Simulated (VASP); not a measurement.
Calculation: PBE GGA, VASP's PBE PAW potentials (set 64) (plane waves; VASP).

VASP ran on this input.

INCAR:
```
SYSTEM = I
PREC = Accurate
ENCUT = 300
EDIFF = 1E-6
NELM = 100
ALGO = Normal
LREAL = .FALSE.
LASPH = .TRUE.
ISMEAR = -1
SIGMA = 0.02
GGA = PE
LMAXMIX = 4
LWAVE = .FALSE.
LCHARG = .FALSE.
ISIF = 2
IBRION = 2
NSW = 50
EDIFFG = -0.01
```

**KPOINTS**
```
Automatic mesh
0
Gamma
6 6 3
0 0 0
```

### POSCAR
```
I
1.0
  2.3950000000  -3.6350000000   0.0000000000
  2.3950000000   3.6350000000   0.0000000000
  0.0000000000   0.0000000000   9.7900000000
I
4
Direct
  0.8436830000   0.8376230000   0.8778080000
  0.6573310000   0.6573220000   0.3848960000
  0.3499600000   0.3496520000   0.6089040000
  0.1490270000   0.1554020000   0.1283920000
```

POTCAR, in this order: I (PBE.64 set). Program: vasp_std.

Output of the run:

**OUTCAR**
```
 ion  position               nearest neighbor table
   1  0.844  0.838  0.878-   4 2.87   3 3.53
   2  0.657  0.657  0.385-   3 2.64   4 3.45   4 3.49
   3  0.350  0.350  0.609-   2 2.64   1 3.53
   4  0.149  0.155  0.128-   1 2.87   2 3.45   2 3.49
  LATTYP: Found a base centered orthorhombic cell.
 ALAT       =     4.7900000000
 B/A-ratio  =     1.5177453027
 C/A-ratio  =     2.0438413361
 Subroutine PRICEL returns:
 Original cell was already a primitive cell.
 Subroutine GETGRP returns: Found  1 space group operations
The static configuration has the point symmetry C_1 .
The dynamic configuration has the point symmetry C_1 .
 Subroutine INISYM returns: Found  1 space group operations
 Subroutine IBZKPT returns following result:
 Found     56 irreducible k-points:

 Following reciprocal coordinates:
            Coordinates               Weight
  0.000000  0.000000  0.000000      1.000000
  0.166667  0.000000  0.000000      2.000000
  0.000000  0.166667  0.000000      2.000000
  0.333333  0.000000  0.000000      2.000000
  0.000000  0.333333  0.000000      2.000000
...
```

### OSZICAR
```
...
  31 F= -.60804748E+01 E0= -.60804748E+01  d E =-.273674E-01
       N       E                     dE             d eps       ncg     rms          rms(c)
DAV:   1    -0.608245492646E+01   -0.19807E-02   -0.45509E-01  2038   0.336E+00    0.460E-01
DAV:   2    -0.608266992004E+01   -0.21499E-03   -0.26988E-02  2380   0.926E-01    0.199E-01
DAV:   3    -0.608279440410E+01   -0.12448E-03   -0.25946E-03  2190   0.301E-01    0.142E-01
DAV:   4    -0.608276426863E+01    0.30135E-04   -0.11044E-04  2264   0.625E-02    0.102E-01
DAV:   5    -0.608273712707E+01    0.27142E-04   -0.75150E-05  2244   0.531E-02    0.778E-03
DAV:   6    -0.608273697410E+01    0.15298E-06   -0.49341E-06  2196   0.122E-02
  32 F= -.60827370E+01 E0= -.60827370E+01  d E =-.296296E-01
       N       E                     dE             d eps       ncg     rms          rms(c)
DAV:   1    -0.608621987229E+01   -0.34827E-02   -0.20306E-01  2064   0.225E+00    0.150E-01
DAV:   2    -0.608690673722E+01   -0.68686E-03   -0.84320E-03  2370   0.530E-01    0.415E-02
DAV:   3    -0.608690580977E+01    0.92745E-06   -0.91472E-05  2320   0.681E-02    0.319E-02
DAV:   4    -0.608690372853E+01    0.20812E-05   -0.90900E-06  2350   0.182E-02    0.149E-02
DAV:   5    -0.608690345357E+01    0.27496E-06   -0.20031E-06  1306   0.938E-03
  33 F= -.60869035E+01 E0= -.60869035E+01  d E =-.416648E-02
       N       E                     dE             d eps       ncg     rms          rms(c)
DAV:   1    -0.608701487761E+01   -0.11115E-03   -0.18255E+00  2062   0.673E+00    0.449E-01
DAV:   2    -0.609323049821E+01   -0.62156E-02   -0.76086E-02  2364   0.159E+00    0.130E-01
DAV:   3    -0.609322444483E+01    0.60534E-05   -0.80647E-04  2314   0.203E-01    0.101E-01
DAV:   4    -0.609320856269E+01    0.15882E-04   -0.87665E-05  2344   0.563E-02    0.436E-02
DAV:   5    -0.609320917525E+01   -0.61256E-06   -0.18222E-05  2292   0.264E-02    0.917E-03
DAV:   6    -0.609320928601E+01   -0.11076E-06   -0.20967E-06  1296   0.915E-03
  34 F= -.60932093E+01 E0= -.60932093E+01  d E =-.104723E-01
       N       E                     dE             d eps       ncg     rms          rms(c)
DAV:   1    -0.609315868823E+01    0.50487E-04   -0.58872E-02  2078   0.121E+00    0.805E-02
DAV:   2    -0.609335768050E+01   -0.19899E-03   -0.24334E-03  2382   0.285E-01    0.230E-02
DAV:   3    -0.609335724429E+01    0.43622E-06   -0.25527E-05  2318   0.361E-02    0.180E-02
DAV:   4    -0.609335652674E+01    0.71755E-06   -0.26371E-06  1686   0.103E-02
  35 F= -.60933565E+01 E0= -.60933565E+01  d E =-.106196E-01
       N       E                     dE             d eps       ncg     rms          rms(c)
DAV:   1    -0.609410673074E+01   -0.74949E-03   -0.98725E-02  2060   0.157E+00    0.169E-01
DAV:   2    -0.609440670909E+01   -0.29998E-03   -0.44346E-03  2444   0.387E-01    0.538E-02
DAV:   3    -0.609440725137E+01   -0.54228E-06   -0.13991E-04  2232   0.745E-02    0.384E-02
DAV:   4    -0.609440498765E+01    0.22637E-05   -0.93901E-06  2350   0.180E-02    0.265E-02
DAV:   5    -0.609440362514E+01    0.13625E-05   -0.48725E-06  2214   0.138E-02    0.279E-03
DAV:   6    -0.609440361523E+01    0.99164E-08   -0.48807E-07  1234   0.440E-03
  36 F= -.60944036E+01 E0= -.60944036E+01  d E =-.104709E-02
       N       E                     dE             d eps       ncg     rms          rms(c)
DAV:   1    -0.609284070372E+01    0.15629E-02   -0.88830E-01  2060   0.472E+00    0.501E-01
DAV:   2    -0.609555649608E+01   -0.27158E-02   -0.40094E-02  2434   0.116E+00    0.159E-01
DAV:   3    -0.609556396238E+01   -0.74663E-05   -0.12604E-03  2230   0.224E-01    0.116E-01
DAV:   4    -0.609554485077E+01    0.19112E-04   -0.83989E-05  2360   0.541E-02    0.800E-02
DAV:   5    -0.609553484429E+01    0.10006E-04   -0.45598E-05  2404   0.420E-02    0.867E-03
DAV:   6    -0.609553510375E+01   -0.25946E-06   -0.50908E-06  2198   0.133E-02
  37 F= -.60955351E+01 E0= -.60955351E+01  d E =-.217858E-02
       N       E                     dE             d eps       ncg     rms          rms(c)
DAV:   1    -0.609570291359E+01   -0.16807E-03   -0.23571E-01  2048   0.242E+00    0.244E-01
DAV:   2    -0.609652293905E+01   -0.82003E-03   -0.10396E-02  2520   0.590E-01    0.559E-02
DAV:   3    -0.609652014432E+01    0.27947E-05   -0.17600E-04  2354   0.890E-02    0.418E-02
DAV:   4    -0.609651745009E+01    0.26942E-05   -0.14376E-05  2384   0.220E-02    0.264E-02
DAV:   5    -0.609651687270E+01    0.57739E-06   -0.66686E-06  2242   0.164E-02
  38 F= -.60965169E+01 E0= -.60965169E+01  d E =-.981769E-03
       N       E                     dE             d eps       ncg     rms          rms(c)
DAV:   1    -0.609512736225E+01    0.13901E-02   -0.57534E-01  2062   0.379E+00    0.381E-01
DAV:   2    -0.609711850969E+01   -0.19911E-02   -0.25342E-02  2518   0.921E-01    0.888E-02
DAV:   3    -0.609711269668E+01    0.58130E-05   -0.43558E-04  2352   0.140E-01    0.642E-02
DAV:   4    -0.609710581094E+01    0.68857E-05   -0.35530E-05  2372   0.346E-02    0.401E-02
DAV:   5    -0.609710432284E+01    0.14881E-05   -0.16625E-05  2450   0.259E-02    0.702E-03
DAV:   6    -0.609710471261E+01   -0.38977E-06   -0.21880E-06  1328   0.906E-03
  39 F= -.60971047E+01 E0= -.60971047E+01  d E =-.156961E-02
       N       E                     dE             d eps       ncg     rms          rms(c)
DAV:   1    -0.609717459987E+01   -0.70277E-04   -0.11044E-01  2044   0.165E+00    0.114E-01
DAV:   2    -0.609755717677E+01   -0.38258E-03   -0.45990E-03  2298   0.391E-01    0.314E-02
DAV:   3    -0.609755733650E+01   -0.15973E-06   -0.49317E-05  2344   0.508E-02    0.214E-02
DAV:   4    -0.609755692930E+01    0.40720E-06   -0.60086E-06  2228   0.149E-02
  40 F= -.60975569E+01 E0= -.60975569E+01  d E =-.452217E-03
       N       E                     dE             d eps       ncg     rms          rms(c)
DAV:   1    -0.609755666723E+01    0.66927E-06   -0.97524E-03  2082   0.491E-01    0.347E-02
DAV:   2    -0.609759004476E+01   -0.33378E-04   -0.40201E-04  2314   0.116E-01    0.943E-03
DAV:   3    -0.609759030833E+01   -0.26357E-06   -0.43157E-06  2332   0.150E-02
  41 F= -.60975903E+01 E0= -.60975903E+01  d E =-.485596E-03
       N       E                     dE             d eps       ncg     rms          rms(c)
DAV:   1    -0.609763202836E+01   -0.41984E-04   -0.23591E-02  2034   0.776E-01    0.870E-02
DAV:   2    -0.609768620933E+01   -0.54181E-04   -0.13106E-03  2594   0.207E-01    0.300E-02
DAV:   3    -0.609768982044E+01   -0.36111E-05   -0.81503E-05  2174   0.535E-02    0.257E-02
DAV:   4    -0.609768912631E+01    0.69413E-06   -0.33693E-06  2202   0.112E-02
  42 F= -.60976891E+01 E0= -.60976891E+01  d E =-.988180E-04
       N       E                     dE             d eps       ncg     rms          rms(c)
DAV:   1    -0.609768627447E+01    0.35460E-05   -0.34629E-03  2090   0.297E-01    0.336E-02
DAV:   2    -0.609769433466E+01   -0.80602E-05   -0.18803E-04  2618   0.784E-02    0.124E-02
DAV:   3    -0.609769482874E+01   -0.49408E-06   -0.10779E-05  2184   0.197E-02    0.980E-03
DAV:   4    -0.609769470567E+01    0.12306E-06   -0.47998E-07  1248   0.436E-03
  43 F= -.60976947E+01 E0= -.60976947E+01  d E =-.104397E-03
       N       E                     dE             d eps       ncg     rms          rms(c)
DAV:   1    -0.609767063945E+01    0.24189E-04   -0.24605E-02  2068   0.788E-01    0.571E-02
DAV:   2    -0.609776243724E+01   -0.91798E-04   -0.11316E-03  2420   0.193E-01    0.162E-02
DAV:   3    -0.609776224728E+01    0.18996E-06   -0.11288E-05  2318   0.242E-02    0.117E-02
DAV:   4    -0.609776192635E+01    0.32093E-06   -0.13306E-06  1424   0.724E-03
  44 F= -.60977619E+01 E0= -.60977619E+01  d E =-.672207E-04
```

OUTCAR:
```
------------------------ aborting loop because EDIFF is reached ----------------------------------------
  FORCE on cell =-STRESS in cart. coord.  units (eV):
  Direction    XX          YY          ZZ          XY          YZ          ZX
  --------------------------------------------------------------------------------------
  Total        0.9624054      1.3146786      0.2086169      0.0052303     -0.0001382      0.0083889
  in kB        9.0457800     12.3568433      1.9608192      0.0491604     -0.0012994      0.0788489
  external PRESSURE =       7.7878142 kB  Pullay stress =       0.0000000 kB
  volume of cell :      170.46
      direct lattice vectors                 reciprocal lattice vectors
     2.395000000 -3.635000000  0.000000000     0.208768267 -0.137551582  0.000000000
     2.395000000  3.635000000  0.000000000     0.208768267  0.137551582  0.000000000
     0.000000000  0.000000000  9.790000000     0.000000000  0.000000000  0.102145046
 POSITION                                       TOTAL-FORCE (eV/Angst)
 -----------------------------------------------------------------------------------
      3.59358     -0.00303      8.56505         0.000299      0.004200      0.005033
      3.59191      0.00109      3.67302         0.001863     -0.000908     -0.008282
      1.96561      0.03379      6.11887        -0.004187     -0.007540     -0.001196
      0.42891     -0.03186      1.22305         0.002025      0.004249      0.004446
 -----------------------------------------------------------------------------------
    total drift:                               -0.000145     -0.000071     -0.000313
  FREE ENERGIE OF THE ION-ELECTRON SYSTEM (eV)
  ---------------------------------------------------
  free  energy   TOTEN  =        -6.0977619264 eV

  energy  without entropy=       -6.0977619263  energy(sigma->0) =       -6.09776193

 reached required accuracy - stopping structural energy minimisation
```
(Selected blocks of OUTCAR.)

CONTCAR:
```
I
   1.00000000000000
     2.3950000000000000   -3.6349999999999998    0.0000000000000000
     2.3950000000000000    3.6349999999999998    0.0000000000000000
     0.0000000000000000    0.0000000000000000    9.7899999999999991
  I
     4
Direct
     0.7506420951003346    0.7498081930885511    0.8748778732863921
     0.7497258759713967    0.7500261267199015    0.3751807451919323
     0.4057079082953071    0.4150045826286529    0.6250124257141554
     0.0939251206329586    0.0851600975628969    0.1249289558075199
```

The structure is a typed I crystal. In the starting cell atoms are displaced from their ideal sites. This run relaxes the ions in a fixed cell. It ends with the I2 molecules joined into zigzag chains along c with nearly equal bonds. Real solid iodine at ambient pressure stays molecular: the chains are an artefact of PBE, which delocalises electrons too much. The run is one of a series of settings (EDIFFG = -0.01, IBRION = 2, NSW = 50 against the base run), some of them coarse on purpose.
